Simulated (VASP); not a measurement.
All values below come from PBEsol GGA, VASP's PBE PAW potentials (set 64) (plane waves; VASP).

A VASP calculation is set up with these files.

KPOINTS:
```
K-points
0
G
13 13 13
0 0 0
```

INCAR:
```
# general
SYSTEM  = AlN
PREC    = Accurate
ENCUT   = 520   # plane-wave cut-off (eV)
LREAL   = .False.   # projection in real space or not
LASPH   = .True.
NBANDS  = 24

# electronic loop
EDIFF   = 1E-7   # SCF stop (eV)
NELM    = 100   # most electronic steps
ALGO    = Normal   # blocked Davidson

# smearing
ISMEAR  = 0
SIGMA   = 0.01

# functional
GGA     = PS

# output
LWAVE   = .False.
LCHARG  = .False.
NEDOS   = 1001   # DOS grid

# other
LOPTICS = .True.
CSHIFT  = 0.1
```

File POSCAR:
```
AlN
1
   -0.0000000000     2.1887657021     2.1887657021
    2.1887657021     0.0000000000     2.1887657021
    2.1887657021     2.1887657021    -0.0000000000
Al N
1 1
Direct
  0.0000000000   0.0000000000   0.0000000000
  0.2500000000   0.2500000000   0.2500000000
```

POTCAR, in this order: Al N (PBE.64 set). Program: vasp_std.

The run wrote:

**OUTCAR**
```
 ion  position               nearest neighbor table
   1  0.000  0.000  0.000-   2 1.90   2 1.90   2 1.90   2 1.90
   2  0.250  0.250  0.250-   1 1.90   1 1.90   1 1.90   1 1.90
  LATTYP: Found a face centered cubic cell.
 ALAT       =     4.3775314042
 Subroutine PRICEL returns:
 Original cell was already a primitive cell.
 Subroutine GETGRP returns: Found 24 space group operations
The static configuration has the point symmetry T_d .
The dynamic configuration has the point symmetry T_d .
 Subroutine INISYM returns: Found 24 space group operations
 Subroutine IBZKPT returns following result:
 Found     84 irreducible k-points:

 Following reciprocal coordinates:
            Coordinates               Weight
  0.000000  0.000000  0.000000      1.000000
  0.076923  0.000000  0.000000      8.000000
  0.153846  0.000000  0.000000      8.000000
  0.230769  0.000000  0.000000      8.000000
  0.307692  0.000000  0.000000      8.000000
  0.384615  0.000000  0.000000      8.000000
  0.461538  0.000000  0.000000      8.000000
  0.076923  0.076923  0.000000      6.000000
  0.153846  0.076923  0.000000     24.000000
  0.230769  0.076923  0.000000     24.000000
  0.307692  0.076923  0.000000     24.000000
  0.384615  0.076923  0.000000     24.000000
  0.461538  0.076923  0.000000     24.000000
 -0.461538  0.076923  0.000000     24.000000
 -0.384615  0.076923  0.000000     24.000000
 -0.307692  0.076923  0.000000     24.000000
 -0.230769  0.076923  0.000000     24.000000
 -0.153846  0.076923  0.000000     24.000000
 -0.076923  0.076923  0.000000     12.000000
  0.153846  0.153846  0.000000      6.000000
  0.230769  0.153846  0.000000     24.000000
  0.307692  0.153846  0.000000     24.000000
  0.384615  0.153846  0.000000     24.000000
  0.461538  0.153846  0.000000     24.000000
 -0.461538  0.153846  0.000000     24.000000
 -0.384615  0.153846  0.000000     24.000000
 -0.307692  0.153846  0.000000     24.000000
 -0.230769  0.153846  0.000000     24.000000
 -0.153846  0.153846  0.000000     12.000000
  0.230769  0.230769  0.000000      6.000000
  0.307692  0.230769  0.000000     24.000000
  0.384615  0.230769  0.000000     24.000000
  0.461538  0.230769  0.000000     24.000000
 -0.461538  0.230769  0.000000     24.000000
 -0.384615  0.230769  0.000000     24.000000
 -0.307692  0.230769  0.000000     24.000000
 -0.230769  0.230769  0.000000     12.000000
  0.307692  0.307692  0.000000      6.000000
  0.384615  0.307692  0.000000     24.000000
  0.461538  0.307692  0.000000     24.000000
   k-points           NKPTS =     84   k-points in BZ     NKDIM =     84   number of bands    NBANDS=     24
   number of dos      NEDOS =   1001   number of ions     NIONS =      2
   total plane-waves  NPLWV =  13824
   dimension x,y,z NGX =    24 NGY =   24 NGZ =   24
   dimension x,y,z NGXF=    48 NGYF=   48 NGZF=   48
   ions per type =               1   1
   PREC   = accura    normal or accurate (medium, high low for compatibility)
   ISTART =      0    job   : 0-new  1-cont  2-samecut
   ICHARG =      2    charge: 1-file 2-atom 10-const
   ISPIN  =      1    spin polarized calculation?
   LNONCOLLINEAR =      F non collinear calculations
   LSORBIT =      F    spin-orbit coupling
   INIWAV =      1    electr: 0-lowe 1-rand  2-diag
   ENCUT  =  520.0 eV  38.22 Ry    6.18 a.u.   5.76  5.76  5.76*2*pi/ulx,y,z
   NELM   =    100;   NELMIN=  2; NELMDL= -5     # of ELM steps
   EDIFF  = 0.1E-06   stopping-criterion for ELM
   LREAL  =      F    real-space projection
   NLSPLINE    = F    spline interpolate recip. space projectors
   LMAXMIX     =    2 max onsite mixed and CHGCAR
...
```

### OSZICAR
```
       N       E                     dE             d eps       ncg     rms          rms(c)
DAV:   1     0.156220528080E+02    0.15622E+02   -0.32207E+03  4064   0.279E+02
DAV:   2    -0.171084374593E+02   -0.32730E+02   -0.31633E+02  5376   0.924E+01
DAV:   3    -0.178284859507E+02   -0.72005E+00   -0.71820E+00  5184   0.114E+01
DAV:   4    -0.178310974186E+02   -0.26115E-02   -0.26113E-02  5032   0.750E-01
DAV:   5    -0.178311150612E+02   -0.17643E-04   -0.17643E-04  5328   0.544E-02    0.826E+00
DAV:   6    -0.156494041381E+02    0.21817E+01   -0.80781E+00  5048   0.745E+00    0.270E+00
DAV:   7    -0.156306943657E+02    0.18710E-01   -0.16271E-01  5304   0.175E+00    0.207E+00
DAV:   8    -0.156132987981E+02    0.17396E-01   -0.25065E-02  5336   0.761E-01    0.715E-01
DAV:   9    -0.156113902445E+02    0.19086E-02   -0.32841E-03  5032   0.214E-01    0.254E-01
DAV:  10    -0.156113800969E+02    0.10148E-04   -0.24253E-04  5208   0.661E-02    0.327E-02
DAV:  11    -0.156113834132E+02   -0.33163E-05   -0.72779E-06  5504   0.934E-03    0.147E-02
DAV:  12    -0.156113832604E+02    0.15275E-06   -0.27171E-07  5224   0.313E-03    0.330E-03
DAV:  13    -0.156113832089E+02    0.51483E-07   -0.60042E-08  3584   0.929E-04
   1 F= -.15611383E+02 E0= -.15611383E+02  d E =-.610061E-38
 imaginary and real dielectric function
```

OUTCAR:
```
------------------------ aborting loop because EDIFF is reached ----------------------------------------
  FORCE on cell =-STRESS in cart. coord.  units (eV):
  Direction    XX          YY          ZZ          XY          YZ          ZX
  --------------------------------------------------------------------------------------
  Total       -0.0001293     -0.0001293     -0.0001293     -0.0000000      0.0000000      0.0000000
  in kB       -0.0098819     -0.0098819     -0.0098819     -0.0000000      0.0000000      0.0000000
  external PRESSURE =      -0.0098819 kB  Pullay stress =       0.0000000 kB
  volume of cell :       20.97
      direct lattice vectors                 reciprocal lattice vectors
     0.000000000  2.188765702  2.188765702    -0.228439252  0.228439252  0.228439252
     2.188765702  0.000000000  2.188765702     0.228439252 -0.228439252  0.228439252
     2.188765702  2.188765702  0.000000000     0.228439252  0.228439252 -0.228439252
  FREE ENERGIE OF THE ION-ELECTRON SYSTEM (eV)
  ---------------------------------------------------
  free  energy   TOTEN  =       -15.6113832089 eV

  energy  without entropy=      -15.6113832089  energy(sigma->0) =      -15.61138321

 plasma frequency squared (from intraband transitions) (eV^2)
  --------------------------------------------------------------------------------------
       0.000       0.000      -0.000
       0.000       0.000       0.000
      -0.000       0.000       0.000

 plasma frequency squared (from interband transitions, int dw w eps(2)(w)) (eV^2)
  --------------------------------------------------------------------------------------
     442.970       0.000      -0.000      -0.000       0.000       0.000
      -0.000       0.000     442.970       0.000      -0.000      -0.000
       0.000      -0.000      -0.000       0.000     442.970       0.000
```
(Selected blocks of OUTCAR.)

The compound is AlN in the zinc blende structure, a metastable form; wurtzite is the usual one. It was relaxed first.
